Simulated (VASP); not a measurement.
Level of theory: modified Becke-Johnson potential (mBJ) with spin-orbit coupling, VASP's PBE PAW potentials (set 64) (plane waves; VASP).

VASP ran on this input.

File KPOINTS:
```
Automatic mesh
0
Gamma
4 4 4
0 0 0
```

File KPOINTS_OPT:
```
k-points along high-symmetry lines
7
Line-mode
Reciprocal
  0.000000   0.000000   0.000000 ! GAMMA
  0.000000   0.500000   0.000000 ! X

  0.000000   0.500000   0.000000 ! X
  0.500000   0.500000   0.000000 ! M

  0.500000   0.500000   0.000000 ! M
  0.000000   0.000000   0.000000 ! GAMMA

  0.000000   0.000000   0.000000 ! GAMMA
  0.000000   0.000000   0.500000 ! Z

  0.000000   0.000000   0.500000 ! Z
  0.000000   0.500000   0.500000 ! R

  0.000000   0.500000   0.500000 ! R
  0.500000   0.500000   0.500000 ! A

  0.500000   0.500000   0.500000 ! A
  0.000000   0.000000   0.500000 ! Z

  0.000000   0.500000   0.000000 ! X
  0.000000   0.500000   0.500000 ! R

  0.500000   0.500000   0.000000 ! M
  0.500000   0.500000   0.500000 ! A
```

INCAR:
```
SYSTEM = AlInSb2
PREC = Accurate
ENCUT = 400
EDIFF = 1E-6
NELM = 200
ALGO = Normal
LREAL = .FALSE.
LASPH = .TRUE.
ISMEAR = 0
SIGMA = 0.05
METAGGA = MBJ
LMIXTAU = .TRUE.
LMAXMIX = 4
LWAVE = .FALSE.
LCHARG = .FALSE.
ISIF = 0
LSORBIT = .TRUE.
MAGMOM = 0 0 0 0 0 0 0 0 0 0 0 0
GGA_COMPAT = .FALSE.
```

### POSCAR
```
AlInSb2
1
    4.5516639508     0.0000000000     0.0000000000
    0.0000000000     4.5516639508     0.0000000000
    0.0000000000     0.0000000000     6.3940190568
Al In Sb
1 1 2
Direct
  0.0000000000   0.0000000000   1.0000000000
  0.5000000000   0.5000000000   0.5000000000
  0.0000000000   0.5000000000   0.2326887605
  0.5000000000   0.0000000000   0.7673112395
```

POTCAR, in this order: Al In_d Sb (PBE.64 set). Program: vasp_ncl. Read from the step before: WAVECAR.

Output of the run:

**OSZICAR**
```
       N       E                     dE             d eps       ncg     rms          rms(c)
DAV:   1     0.919521220320E+03    0.91952E+03   -0.19317E+00  1884   0.112E+01    0.305E+00
DAV:   2     0.919580266908E+03    0.59047E-01   -0.14142E+00  1430   0.103E+01    0.200E+00
DAV:   3     0.919769613893E+03    0.18935E+00   -0.17551E-01  1464   0.346E+00    0.154E+00
DAV:   4     0.920069822050E+03    0.30021E+00   -0.17595E-01  1528   0.233E+00    0.815E-01
DAV:   5     0.920207565793E+03    0.13774E+00   -0.88027E-02  1454   0.156E+00    0.232E-01
DAV:   6     0.920239964861E+03    0.32399E-01   -0.10198E-02  1506   0.818E-01    0.195E-01
DAV:   7     0.920262526903E+03    0.22562E-01   -0.22235E-03  1572   0.302E-01    0.162E-01
DAV:   8     0.920285166481E+03    0.22640E-01   -0.13612E-03  1598   0.213E-01    0.966E-02
DAV:   9     0.920324635909E+03    0.39469E-01   -0.29070E-03  1470   0.338E-01    0.307E-02
DAV:  10     0.920324923506E+03    0.28760E-03   -0.11504E-03  1464   0.220E-01    0.258E-02
DAV:  11     0.920328671786E+03    0.37483E-02   -0.62769E-05  1696   0.533E-02    0.183E-02
DAV:  12     0.920338273622E+03    0.96018E-02   -0.42878E-05  1414   0.427E-02    0.785E-03
DAV:  13     0.920336239748E+03   -0.20339E-02   -0.18687E-05  1700   0.435E-02    0.901E-03
DAV:  14     0.920336386226E+03    0.14648E-03   -0.13529E-06  1484   0.986E-03    0.836E-03
DAV:  15     0.920336727940E+03    0.34171E-03   -0.23240E-07   990   0.431E-03    0.935E-03
DAV:  16     0.920337496468E+03    0.76853E-03   -0.22859E-06  1334   0.115E-02    0.210E-03
DAV:  17     0.920337515290E+03    0.18823E-04   -0.44628E-07   826   0.525E-03    0.210E-03
DAV:  18     0.920337847969E+03    0.33268E-03   -0.93663E-08   768   0.405E-03    0.136E-03
DAV:  19     0.920337970268E+03    0.12230E-03   -0.33168E-08   758   0.181E-03    0.988E-04
DAV:  20     0.920337984054E+03    0.13786E-04   -0.11661E-08   756   0.123E-03    0.928E-04
DAV:  21     0.920337943127E+03   -0.40928E-04   -0.12058E-08   756   0.989E-04    0.106E-03
DAV:  22     0.920337946657E+03    0.35306E-05   -0.54254E-09   754   0.900E-04    0.106E-03
DAV:  23     0.920337973124E+03    0.26466E-04   -0.36389E-09   746   0.546E-04    0.987E-04
DAV:  24     0.920338039671E+03    0.66547E-04   -0.61974E-09   738   0.129E-03    0.103E-03
DAV:  25     0.920338199957E+03    0.16029E-03   -0.45249E-09   738   0.693E-04    0.910E-04
DAV:  26     0.920338275943E+03    0.75986E-04   -0.45487E-09   738   0.872E-04    0.489E-04
DAV:  27     0.920338272459E+03   -0.34838E-05   -0.19985E-09   738   0.449E-04    0.275E-04
DAV:  28     0.920338308252E+03    0.35793E-04   -0.11574E-09   738   0.435E-04    0.140E-04
DAV:  29     0.920338324803E+03    0.16552E-04   -0.91667E-10   738   0.293E-04    0.896E-05
DAV:  30     0.920338345326E+03    0.20523E-04   -0.59106E-10   738   0.281E-04    0.723E-05
DAV:  31     0.920338344495E+03   -0.83152E-06   -0.39486E-10   738   0.197E-04
   1 F= 0.92033834E+03 E0= 0.92033834E+03  d E =-.173504E-10  mag=    -0.0000    -0.0000     0.0000
       N       E                     dE             ncg
       N       E                     dE             ncg
       N       E                     dE             ncg
```

OUTCAR:
```
------------------------ aborting loop because EDIFF is reached ----------------------------------------
  volume of cell :      132.47
      direct lattice vectors                 reciprocal lattice vectors
     4.551663951  0.000000000  0.000000000     0.219699875  0.000000000  0.000000000
     0.000000000  4.551663951  0.000000000     0.000000000  0.219699875  0.000000000
     0.000000000  0.000000000  6.394019057     0.000000000  0.000000000  0.156396156
 POSITION                                       TOTAL-FORCE (eV/Angst)
 -----------------------------------------------------------------------------------
      0.00000      0.00000      0.00000         0.000000     -0.000000     -0.000000
      2.27583      2.27583      3.19701        -0.000000      0.000000     -0.000000
      0.00000      2.27583      1.48782        -0.000000     -0.000000     -0.442400
      2.27583      0.00000      4.90620        -0.000000     -0.000000      0.442400
 -----------------------------------------------------------------------------------
    total drift:                                0.000000      0.000000      0.000000
  FREE ENERGIE OF THE ION-ELECTRON SYSTEM (eV)
  ---------------------------------------------------
  free  energy   TOTEN  =       920.3383444949 eV

  energy  without entropy=      920.3383444949  energy(sigma->0) =      920.33834449

     CMBJ =    1.0000

     CMBJA=   -0.0120

     CMBJB=    1.0230

     CMBJE=    0.5000

    CMBJ =    1.1861

 Ion:    1  E_soc:     -0.0002185

 Ion:    2  E_soc:     -0.0691291

 Ion:    3  E_soc:     -0.1194369

 Ion:    4  E_soc:     -0.1194369
```
(Selected blocks of OUTCAR.)

### OUTCAR
```
 val. band max:        4.5208108877   @ k =   0.0000   0.0000   0.0000

 cond. band min:       5.2577118025   @ k =   0.0000   0.0000   0.0000


 Fermi energy:         4.7272718892

 k-point     1 :       0.0000    0.0000    0.0000
  band No.  band energies     occupation
      1     -11.0328      1.00000
      2     -11.0328      1.00000
      3     -11.0137      1.00000
      4     -11.0137      1.00000
      5     -10.2039      1.00000
      6     -10.2039      1.00000
      7     -10.1442      1.00000
      8     -10.1442      1.00000
      9     -10.1369      1.00000
     10     -10.1369      1.00000
     11      -5.9321      1.00000
     12      -5.9321      1.00000
     13      -4.1489      1.00000
     14      -4.1489      1.00000
     15      -0.9778      1.00000
     16      -0.9778      1.00000
     17       2.0809      1.00000
     18       2.0809      1.00000
     19       2.3099      1.00000
     20       2.3099      1.00000
     21       3.8391      1.00000
     22       3.8391      1.00000
     23       4.4654      1.00000
     24       4.4654      1.00000
     25       4.5208      1.00000
     26       4.5208      1.00000
     27       5.2577      0.00000
     28       5.2577      0.00000
     29       6.1051      0.00000
     30       6.1051      0.00000
     31       6.2586      0.00000
     32       6.2586      0.00000
     33       7.5107      0.00000
     34       7.5107      0.00000

 k-point     2 :       0.2500    0.0000    0.0000
  band No.  band energies     occupation
      1     -11.0357      1.00000
      2     -11.0254      1.00000
      3     -11.0172      1.00000
      4     -11.0150      1.00000
      5     -10.2118      1.00000
      6     -10.1920      1.00000
      7     -10.1525      1.00000
      8     -10.1447      1.00000
      9     -10.1383      1.00000
     10     -10.1339      1.00000
     11      -5.5943      1.00000
     12      -5.5931      1.00000
     13      -4.1975      1.00000
     14      -4.1931      1.00000
...
```

mBJ is a potential without an energy functional, so only the levels count.

The structure comes from a computed database's AlInSb2 entry (P-4m2); how it stands against other phases isn't given here. It was relaxed first. The cell's shape comes from a PBE relaxation.
